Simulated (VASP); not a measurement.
# Si8I in VASP: notebook

Runs on Si8I. Level: PBE. Tasks: work function.

Everything below comes from runs of VASP 6.6.1. Logs are shortened: lines on timing, memory, paths and dates and some standing lists are left out, and cuts for length are marked.

## Step 1: Starting point

The cell holds a slab with vacuum, 18 atoms: a = 3.867 Å, b = 3.867 Å, c = 41.810 Å, α = 90.00°, β = 90.00°, γ = 120.00°.

The cell was built by a generator and needn't be a form met in nature.

## Step 2: Work function, PBE

INCAR reads:

```
SYSTEM = Si8I
  PREC = Accurate
  ENCUT = 520
  EDIFF = 1E-6
  ISMEAR = 0
  SIGMA = 0.03
  LREAL = .False.
  LASPH = .True.
  NELM = 60
  ALGO = Normal
  ISIF = 2
  LWAVE = .False.
  LCHARG = .True.
  LDIPOL = .True.
  IDIPOL = 3
  DIPOL = 0.5 0.5 0.500
  GGA = PE
  LVHAR = .True.
  LVACPOTAV = .True.
  KPAR = 4
```

KPOINTS reads:

```
Automatic mesh
0
Gamma
  8 8 1
  0 0 0
```

POSCAR reads:

```
Si8I                                    
1.0
    3.8668983000      0.0000000000      0.0000000000
   -1.9334491000      3.3488322000      0.0000000000
    0.0000000000      0.0000000000     41.8104973200
  Si              I             
    16     2
Direct
     0.0000000000000000    1.0000000000000000    0.2265466328328238
     0.6666669999999968    0.3333330000000032    0.2449509766469493
     0.6666669999999968    0.3333330000000032    0.3016523562420335
     0.3333330000000032    0.6666669999999968    0.3205779460006692
     0.3333330000000032    0.6666669999999968    0.3772524929058193
     0.0000000000000000    0.0000000000000000    0.3961555992495200
     0.0000000000000000    0.0000000000000000    0.4528015310657892
     0.6666669999999968    0.3333330000000032    0.4716772920695187
     0.6666669999999968    0.3333330000000032    0.5283203079304816
     0.3333330000000032    0.6666669999999968    0.5471960589342104
     0.3333330000000032    0.6666669999999968    0.6038444007504800
     0.0000000000000000    1.0000000000000000    0.6227475070941806
     0.0000000000000000    1.0000000000000000    0.6794220539993306
     0.6666669999999968    0.3333330000000032    0.6983476437579663
     0.6666669999999968    0.3333330000000032    0.7550490233530507
     0.3333330000000032    0.6666669999999968    0.7734533671671764
     0.3333330000000032    0.6666669999999968    0.8324017290915100
     0.0000000000000000    0.0000000000000000    0.1675982709084901
```

Potentials or basis: VASP PAW PBE potentials, release 64 (Si, I).

The run is started by

```
> cat potpaw_PBE.64/Si/POTCAR potpaw_PBE.64/I/POTCAR > POTCAR
> mpirun -np 4 vasp_std > vasp.out
```

OUTCAR:

```text
SYSTEM = Si8I
   PREC = Accurate
   ENCUT = 520
   EDIFF = 1E-6
   ISMEAR = 0
   LREAL = .False.
   LASPH = .True.
   NELM = 60
   ISIF = 2
   GGA = PE

 ion  position               nearest neighbor table
   1  0.000  0.000  0.227-   2 2.36   2 2.36   2 2.36  18 2.46
   2  0.667  0.333  0.245-   1 2.36   1 2.36   1 2.36   3 2.37
   3  0.667  0.333  0.302-   4 2.37   4 2.37   4 2.37   2 2.37
   4  0.333  0.667  0.321-   3 2.37   3 2.37   3 2.37   5 2.37
   5  0.333  0.667  0.377-   6 2.37   6 2.37   6 2.37   4 2.37
   6  0.000  0.000  0.396-   5 2.37   5 2.37   5 2.37   7 2.37
[... 8 lines left out ...]
  15  0.667  0.333  0.755-  16 2.36  16 2.36  16 2.36  14 2.37
  16  0.333  0.667  0.773-  15 2.36  15 2.36  15 2.36  17 2.46
  17  0.333  0.667  0.832-  16 2.46
  18  0.000  0.000  0.168-   1 2.46

  LATTYP: Found a hexagonal cell.
 ALAT       =     3.8668983000
 C/A-ratio  =    10.8124119323

  Lattice vectors:

 A1 = (   3.8668983000,   0.0000000000,   0.0000000000)
 A2 = (  -1.9334491000,   3.3488322000,   0.0000000000)
 A3 = (   0.0000000000,   0.0000000000,  41.8104973200)

Analysis of symmetry for initial positions (statically):
=====================================================================
 Subroutine PRICEL returns:
 Original cell was already a primitive cell.

 Routine SETGRP: Setting up the symmetry group for a
 hexagonal supercell.

 Subroutine GETGRP returns: Found 12 space group operations
 (whereof  6 operations were pure point group operations)
 out of a pool of 24 trial point group operations.

The static configuration has the point symmetry C_3v.
 The point group associated with its full space group is D_3d.

Analysis of symmetry for dynamics (positions and initial velocities):
=====================================================================
 Subroutine PRICEL returns:
 Original cell was already a primitive cell.

 Routine SETGRP: Setting up the symmetry group for a
 hexagonal supercell.

 Subroutine GETGRP returns: Found 12 space group operations
 (whereof  6 operations were pure point group operations)
 out of a pool of 24 trial point group operations.

The dynamic configuration has the point symmetry C_3v.
 The point group associated with its full space group is D_3d.

 Subroutine INISYM returns: Found 12 space group operations
 (whereof  6 operations are pure point group operations),
 and found     1 'primitive' translations

----------------------------------------------------------------------------------------

                                     Primitive cell

  volume of cell :     541.4289

  direct lattice vectors                    reciprocal lattice vectors
     3.866898300  0.000000000  0.000000000     0.258605198  0.149305775  0.000000000
    -1.933449100  3.348832200  0.000000000     0.000000000  0.298611558  0.000000000
     0.000000000  0.000000000 41.810497320     0.000000000  0.000000000  0.023917439

  length of vectors
     3.866898300  3.866898308 41.810497320     0.298611558  0.298611558  0.023917439

  position of ions in fractional coordinates (direct lattice)
     0.000000000  0.000000000  0.226546633
     0.666667000  0.333333000  0.244950977
     0.666667000  0.333333000  0.301652356
     0.333333000  0.666667000  0.320577946
     0.333333000  0.666667000  0.377252493
     0.000000000  0.000000000  0.396155599
[... 10 lines left out ...]
     0.333333000  0.666667000  0.832401729
     0.000000000  0.000000000  0.167598271

  ion indices of the primitive-cell ions
   primitive index   ion index
                 1           1
                 2           2
                 3           3
                 4           4
                 5           5
                 6           6
[... 10 lines left out ...]
                17          17
                18          18

----------------------------------------------------------------------------------------

 KPOINTS: Automatic mesh

Automatic generation of k-mesh.
 Grid dimensions read from file:
 generate k-points for:    8    8    1

 Generating k-lattice:

  Cartesian coordinates                     Fractional coordinates (reciprocal lattice)
     0.032325650  0.018663222  0.000000000     0.125000000 -0.000000000  0.000000000
     0.000000000  0.037326445  0.000000000     0.000000000  0.125000000  0.000000000
     0.000000000  0.000000000  0.023917439     0.000000000  0.000000000  1.000000000

  Length of vectors
     0.037326445  0.037326445  0.023917439

  Shift w.r.t. Gamma in fractional coordinates (k-lattice)
     0.000000000  0.000000000  0.000000000

 Subroutine IBZKPT returns following result:
 ===========================================

 Found     10 irreducible k-points:

 Following reciprocal coordinates:
            Coordinates               Weight
  0.000000  0.000000  0.000000      1.000000
  0.125000 -0.000000  0.000000      6.000000
  0.250000 -0.000000  0.000000      6.000000
  0.375000  0.000000  0.000000      6.000000
  0.500000 -0.000000  0.000000      3.000000
  0.125000  0.125000  0.000000      6.000000
  0.250000  0.125000  0.000000     12.000000
  0.375000  0.125000  0.000000     12.000000
  0.250000  0.250000  0.000000      6.000000
  0.375000  0.250000  0.000000      6.000000
   k-points           NKPTS =     10   k-points in BZ     NKDIM =     10   number of bands    NBANDS=     49
   number of dos      NEDOS =    301   number of ions     NIONS =     18
   total plane-waves  NPLWV = 288000
   dimension x,y,z NGX =    30 NGY =   30 NGZ =  320
   dimension x,y,z NGXF=    60 NGYF=   60 NGZF=  640
   ions per type =              16   2
   NGX,Y,Z   is equivalent  to a cutoff of  12.90, 12.90, 12.72 a.u.
   NGXF,Y,Z  is equivalent  to a cutoff of  25.80, 25.80, 25.45 a.u.
 SYSTEM =  Si8I
   PREC   = accura    normal or accurate (medium, high low for compatibility)
   ISTART =      0    job   : 0-new  1-cont  2-samecut
   ICHARG =      2    charge: 1-file 2-atom 10-const
   ISPIN  =      1    spin polarized calculation?
   LNONCOLLINEAR =      F non collinear calculations
   LSORBIT =      F    spin-orbit coupling
   LASPH  =      T    aspherical Exc in radial PAW
   ENCUT  =  520.0 eV  38.22 Ry    6.18 a.u.   7.19  7.19 77.74*2*pi/ulx,y,z
   NELM   =     60;   NELMIN=  2; NELMDL= -5     # of ELM steps
   EDIFF  = 0.1E-05   stopping-criterion for ELM
   LREAL  =      F    real-space projection
   EDIFFG = 0.1E-04   stopping-criterion for IOM
   NSW    =      0    number of steps for IOM
   IBRION =     -1    ionic relax: 0-MD 1-quasi-New 2-CG
   NFREE  =      0    steps in history (QN), initial steepest desc. (CG)
   ISIF   =      2    stress and relaxation
   ISYM   =      2    0-nonsym 1-usesym 2-fastsym
   POTIM  = 0.5000    time-step for ionic-motion
   TEBEG  =    0.0;   TEEND  =   0.0 temperature during run
   PSTRESS=    0.0 pullay stress
   NELECT =      78.0000    total number of electrons
   NUPDOWN=      -1.0000    fix difference up-down
   EMIN   =  10.00;   EMAX   =-10.00  energy-range for DOS
   EFERMI =   0.00;   METHOD = LEGACY
   ISMEAR =     0;   SIGMA  =   0.03  broadening in eV -4-tet -1-fermi 0-gaus
   EFERMI_NEDOS =   21; number of points for ismear=-14 and -15
   IALGO  =     38    algorithm
   IMIX   =      4    mixing-type and parameters
     AMIX     =   0.40;   BMIX     =  1.00
     AMIX_MAG =   1.60;   BMIX_MAG =  1.00
  volume/ion in A,a.u.               =      30.08       202.99
  Fermi-wavevector in a.u.,A,eV,Ry     =   0.858208  1.621778 10.020975  0.736521
  Thomas-Fermi vector in A             =   1.975378
   LORBIT       =      0    0 simple, 1 ext, 2 COOP (PROOUT), +10 PAW based schemes
   GGA     = PE    functional components
   LHFCALC =     F    Hartree Fock is set to
   AEXX    =    0.0000 exact exchange contribution
   IVDW    =     0    specifies the selected vdW correction
   LEPSILON=     F    determine dielectric tensor
   LRPA    =     F    only Hartree local field effects (RPA)
 non-spin polarized calculation
 Gauss-broadening in eV      SIGMA  =   0.03
  energy-cutoff  :      520.00
  volume of cell :      541.43
 maximum number of plane-waves:     14649
 NGX is ok and might be reduce to    30
   NGX = 15   NGY = 15   NGZ =155

 number of electron      78.0000002 magnetization

 dipolmoment           0.000000      0.000000      0.000848 electrons x Angstroem

 Free energy of the ion-electron system (eV)
  ---------------------------------------------------
  ext. energy  EPLUGINS =         0.00000000
  ---------------------------------------------------
  free energy    TOTEN  =       -90.15953700 eV

  energy without entropy =      -90.15953700  energy(sigma->0) =      -90.15953700

 E-fermi :   3.2294     XC(G=0):  -7.0527

 val. band max:        3.0643886702   @ k =   0.0000   0.0000   0.0000
 cond. band min:       3.3988279863   @ k =   0.3750   0.0000   0.0000
 fundamental gap:      0.3344393161
 Fermi energy:         3.2293849192

 k-point     1 :       0.0000    0.0000    0.0000
  band No.  band energies     occupation
      1     -10.3016      2.00000
      2     -10.2898      2.00000
      3      -9.1300      2.00000
      4      -8.9753      2.00000
      5      -8.7354      2.00000
      6      -8.4157      2.00000
[... 41 lines left out ...]
     48       5.2902      0.00000
     49       5.2902      0.00000

 k-point     2 :       0.1250   -0.0000    0.0000
  band No.  band energies     occupation
      1     -10.2061      2.00000
      2     -10.1943      2.00000
      3      -8.9523      2.00000
      4      -8.7996      2.00000
      5      -8.5621      2.00000
      6      -8.2447      2.00000
[... 41 lines left out ...]
     48       5.4632      0.00000
     49       5.5684      0.00000

 k-point     3 :       0.2500   -0.0000    0.0000
  band No.  band energies     occupation
      1      -9.9587      2.00000
      2      -9.9469      2.00000
      3      -8.4298      2.00000
      4      -8.2833      2.00000
      5      -8.0541      2.00000
      6      -7.7450      2.00000
[... 353 lines left out ...]
     48       6.3439      0.00000
     49       6.3643      0.00000

 k-point    10 :       0.3750    0.2500    0.0000
  band No.  band energies     occupation
      1      -9.4746      2.00000
      2      -9.4627      2.00000
      3      -6.3602      2.00000
      4      -6.3140      2.00000
      5      -6.2378      2.00000
      6      -6.1217      2.00000
[... 41 lines left out ...]
     48       6.1675      0.00000
     49       6.2105      0.00000

------------------------ aborting loop because EDIFF is reached ----------------------------------------

  FORCE on cell =-STRESS in cart. coord.  units (eV):
  Direction    XX          YY          ZZ          XY          YZ          ZX
  --------------------------------------------------------------------------------------
  -------------------------------------------------------------------------------------
  Total        3.6775988      3.6775989     -0.3016792      0.0000001      0.0000000     -0.0000000
  in kB       10.8826199     10.8826202     -0.8927184      0.0000002      0.0000000     -0.0000000
  external PRESSURE =       6.9575072 kB  Pullay stress =       0.0000000 kB

 VOLUME and BASIS-vectors are now :
 -----------------------------------------------------------------------------
  energy-cutoff  :      520.00
  volume of cell :      541.43
      direct lattice vectors                 reciprocal lattice vectors
     3.866898300  0.000000000  0.000000000     0.258605198  0.149305775  0.000000000
    -1.933449100  3.348832200  0.000000000     0.000000000  0.298611558  0.000000000
     0.000000000  0.000000000 41.810497320     0.000000000  0.000000000  0.023917439

 POSITION                                       TOTAL-FORCE (eV/Angst)
 -----------------------------------------------------------------------------------
      0.00000      0.00000      9.47203         0.000000     -0.000000      0.000055
      1.93345      1.11628     10.24152        -0.000000     -0.000000      0.002300
      1.93345      1.11628     12.61224         0.000000     -0.000000      0.005052
     -0.00000      2.23256     13.40352        -0.000000     -0.000000      0.004014
     -0.00000      2.23256     15.77311        -0.000000      0.000000     -0.002724
      0.00000      0.00000     16.56346        -0.000000      0.000000     -0.008512
[... 10 lines left out ...]
     -0.00000      2.23256     34.80313         0.000000      0.000000     -0.007003
      0.00000      0.00000      7.00737        -0.000000     -0.000000      0.007003
 -----------------------------------------------------------------------------------
    total drift:                                0.000971     -0.000561      0.039529

  FREE ENERGIE OF THE ION-ELECTRON SYSTEM (eV)
  ---------------------------------------------------
  free  energy   TOTEN  =       -90.1595370033 eV

  energy  without entropy=      -90.1595370033  energy(sigma->0) =      -90.15953700

 vacuum level on the upper side and lower side of the slab         7.583         7.571
```

Wall time 4.1 min (4 MPI ranks of Intel Xeon Platinum 8488C (Sapphire Rapids), shared host); peak memory 0.72 GiB.

What came out:

| Property | Result |
| --- | --- |
| Free energy | -90.1595 eV |
| Largest force | 0.009 eV/Å |
| Band gap on the k mesh | 0.33 eV, indirect (least direct gap 1.06 eV) |
| Ionisation potential of the upper face | 4.52 eV |

Forces in eV/Å, atoms in the order of the input:
```
Si   0.000  0.000  0.000
Si   0.000  0.000  0.002
Si   0.000  0.000  0.005
Si   0.000  0.000  0.004
Si   0.000  0.000 -0.003
Si   0.000  0.000 -0.009
Si   0.000  0.000 -0.003
Si   0.000  0.000  0.000
Si   0.000  0.000  0.000
Si   0.000  0.000  0.003
Si   0.000  0.000  0.009
Si   0.000  0.000  0.003
Si   0.000  0.000 -0.004
Si   0.000  0.000 -0.005
Si   0.000  0.000 -0.002
Si   0.000  0.000  0.000
I    0.000  0.000 -0.007
I    0.000  0.000  0.007
```

Caveat: spin-orbit coupling is left out, which moves the levels of the heavy elements.

(Part 1 of 2 ends here.)
